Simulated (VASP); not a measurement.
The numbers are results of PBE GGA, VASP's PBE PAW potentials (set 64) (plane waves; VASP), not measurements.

A VASP calculation is set up with these files.

### KPOINTS
```
K-points
0
gamma
  8 8 4
0 0 0
```

POSCAR:
```
ZrSe2
1
    1.8623191794    -3.2256316672     0.0000000000
    1.8623191794     3.2256316672     0.0000000000
    0.0000000000     0.0000000000     6.6742173243
Zr Se
1 2
Direct
  0.0000000000   0.0000000000   0.0000000000
  0.3333330000   0.6666670000   0.2322056582
  0.6666670000   0.3333330000   0.7677943418
```

### INCAR
```
ALGO = Normal
EDIFF = 1E-7
EDIFFG = -0.01
ENCUT = 520
GGA = PE
IBRION = 2
ISIF = 4
ISMEAR = 0
LASPH = T
LCHARG = F
LMAXMIX = 4
LREAL = F
LWAVE = F
NELM = 100
NSW = 30
PREC = Accurate
SIGMA = 0.05
SYSTEM = ZrSe2
```

POTCAR, in this order: Zr_sv Se (PBE.64 set). Program: vasp_std.

Without a dispersion term in the relaxation, distances and binding between the weakly bound layers, chains or molecules are unreliable, and so is what depends on them.

Task: Predict the energy per atom (σ→0).

Result: 
```json
{
 "energy per atom (σ→0)": "-6.531 eV/atom"
}
```

### OSZICAR
```
...
   6 F= -.19591752E+02 E0= -.19591752E+02  d E =-.137021E-01
       N       E                     dE             d eps       ncg     rms          rms(c)
DAV:   1    -0.195917613591E+02   -0.95850E-05   -0.18915E-03  1120   0.231E-01    0.241E-02
DAV:   2    -0.195917649689E+02   -0.36098E-05   -0.77451E-05  1280   0.469E-02    0.979E-03
DAV:   3    -0.195917648379E+02    0.13105E-06   -0.15987E-06  1616   0.812E-03    0.600E-03
DAV:   4    -0.195917650389E+02   -0.20101E-06   -0.82689E-07  1312   0.552E-03    0.876E-04
DAV:   5    -0.195917650573E+02   -0.18416E-07   -0.68805E-08   616   0.166E-03
   7 F= -.19591765E+02 E0= -.19591765E+02  d E =-.133020E-04
```

The compound is ZrSe2 in the 1T layered structure. This cell is one point of a volume scan, at 0.94 of the reference volume. Symmetry was kept, so distortions that lower it aren't found.
